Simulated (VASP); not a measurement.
# C (space group C2/m): computed properties

All values below come from LDA (Ceperley-Alder, Perdew-Zunger), VASP's LDA PAW potentials (set 64) (plane waves; VASP).

```yaml
space_group: C2/m (12)
cell: a = 4.238 Å, b = 2.447 Å, c = 3.582 Å, α = 90.00°, β = 112.77°, γ = 90.00°
volume_per_atom: 8.56 Å³/atom
electronic character: semimetal (the bands cross away from the mesh and band path, which therefore show a false gap)
hill_bulk_modulus: 1630 kbar (mean of very different bounds, Voigt 293 GPa and Reuss 32 GPa, as the layers are stiff in plane and soft across)
hill_shear_modulus: 121 GPa
Poisson's ratio: 0.202
density: 2.33 g/cm³
optical Γ-point spectrum: 883, 1605 (×2) cm⁻¹
```

This is graphite with ABC-stacked layers, modelled in the monoclinic space group C2/m (No. 12), Pearson symbol mS4. Conventional cell: a = 4.238 Å, b = 2.447 Å, c = 3.582 Å, α = γ = 90.00°, β = 112.77°. C on 4i has 3 C at 1.413 Å (trigonal planar). (Neighbours: up to the widest gap in distance over summed covalent radii, below 1.35, at either atom.)
(The calculation used a cell of 2 atoms; values per cell refer to that cell.)

The structure comes from a computed database's C entry (C2/m); how it stands against other phases isn't given here. It was relaxed first, which changed the volume by -6 %. Symmetry was kept, so distortions that lower it aren't found.
